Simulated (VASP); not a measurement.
VASP runs on Ni (space group Fm-3m) share one base input (PBE GGA, plane waves, VASP's PBE PAW potentials (set 64)) and change the settings named in each case.

### POSCAR
```
Ni
1
    0.0000000000     1.7549510000     1.7549510000
    1.7549510000     0.0000000000     1.7549510000
    1.7549510000     1.7549510000     0.0000000000
Ni
1
Direct
  0.0000000000   0.0000000000   0.0000000000
```

**INCAR**
```
SYSTEM = Ni
PREC = Accurate; ENCUT = 300; LREAL = F
LASPH = T
EDIFF = 1E-6; NELM = 100; ALGO = Normal
LMAXMIX = 4
ISMEAR = 0; SIGMA = 0.05
GGA = PE
ISPIN = 2
ISIF = 2
LWAVE = F; LCHARG = F; LORBIT = 11
```

**KPOINTS**
```
Automatic mesh
0
Gamma
11 11 11
0 0 0
```

POTCAR, in this order: Ni (PBE.64 set). Program: vasp_std. The INCAR's line for the spin-polarised start is left out here.

```
change                         E(σ→0) (eV/atom)  pressure (GPa)
-----------------------------  ----------------  --------------
base run                                -5.4816            0.80
EDIFF = 1E-01                           -5.4852            2.98
EDIFF = 1E-02                           -5.4825            1.59
EDIFF = 1E-03                           -5.4816            0.50
EDIFF = 1E-04                           -5.4816            0.20
EDIFF = 1E-05                           -5.4816            0.22
EDIFF = 1E-06                           -5.4816            0.80
EDIFF = 1E-08                           -5.4816            0.56
EDIFF = 1E-10                           -5.4816            0.56
EDIFF = 1E-12 (not converged)           -5.4816            0.56
```
 Energies of different potentials or functionals have different zeros. At this cut-off the stress carries a Pulay error, which pulls relaxed volumes low. The run has a spin-polarised start.

The structure comes from a computed database's Ni entry; how it stands against other phases isn't given here. The cell was not relaxed at this level, and it may have been scaled. The spin order is the one that the start imposed; others were not tried in this run.
